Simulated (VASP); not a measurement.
# BHF₂: constrained molecular dynamics, by held coordinates

BHF₂, molecule in box, 4 atoms in the cell. PBE, constrained or biased molecular dynamics; PAW potentials F, B, H (PBE set).

| Held coordinates | MD steps done | Energy drift (meV/atom/ps) | Spread of the total energy (meV/atom) | Largest error of a constraint | Time (s) |
|---|---|---|---|---|---|
| R 3 2 | 40 | -7.25 | 0.24 | 0.00000500 | 109 |
| R 3 1 | 40 | -7.56 | 0.20 | 0.00000490 | 109 |
| A 2 3 1 | 40 | -12.84 | 0.45 | 0.00000500 | 103 |
| M 3 2 1 | 40 | -13.82 | 0.34 | 0.00000500 | 115 |
| P 3 2 3 1 | 40 | -12.00 | 0.30 | 0.00000500 | 106 |
| W 3 2 1.58 9 14 | 40 | -14.65 | 0.25 | 0.00000490 | 109 |
| cX 3 | 40 | -228.96 | 2.79 | 0.00000490 | 108 |
| X 2 | 40 | -37.52 | 0.48 | 0.00000490 | 110 |
| difference of two bonds | 40 | -4.12 | 0.16 | 0.00000480 | 101 |
| norm of two bonds | 40 | -13.96 | 0.41 | 0.00000490 | 90 |
| coordination number | 40 | -33.95 | 0.95 | 0.00000500 | 105 |
| stop when a bond passes a limit | 15 | -33.16 | 0.58 | – | 47 |

Limits: the run is only 0.04 ps long, so its averages are rough.

## Input of the first row

INCAR:
```
PREC = Normal
EDIFF = 1E-5
LREAL = False
ALGO = Normal
NELMIN = 4
ISYM = 0
LWAVE = False
LCHARG = False
IBRION = 0
ISIF = 2
TEBEG = 400
POTIM = 1.0
RANDOM_SEED = 772631 0 0
ENCUT = 400
ISMEAR = 0
SIGMA = 0.02
MDALGO = 2
SMASS = 0
LBLUEOUT = True
NSW = 40
```

KPOINTS:
```
k-points
0
Gamma
  1 1 1
```

ICONST:
```
R 3 2 0
R 3 1 7
A 2 3 1 7
M 3 2 1 7
P 3 2 3 1 7
W 3 2 1.58 9 14 7
cX 3 7
X 2 7
```

POSCAR:
```
BHF2
1.0
    8.5000000000      0.0000000000      0.0000000000
    0.0000000000      7.5000000000      0.0000000000
    0.0000000000      0.0000000000      7.5000000000
F B H
2 1 1
Direct
    0.6323352900      0.5893133400      0.4293000000
    0.3676647100      0.5988866700      0.4190333300
    0.4963117600      0.5242600000      0.4809133400
    0.4898294200      0.4011133300      0.5809666700
```

Commands:
```
cat potpaw_PBE.64/F/POTCAR potpaw_PBE.64/B/POTCAR potpaw_PBE.64/H/POTCAR > POTCAR
mpirun -np 1 vasp_gam > vasp.out
```

INCAR of the last row against that of the first:
```
- RANDOM_SEED = 772631 0 0
- LBLUEOUT = True
- NSW = 40
+ RANDOM_SEED = 110855 0 0
+ NSW = 60
+ VALUE_MAX = 1.366
+ VALUE_MIN = 0.657
```

VASP 6.6.1 took 109 s on 1 core (Intel Xeon Platinum 8375C @ 2.90GHz (Ice Lake)), a shared host.
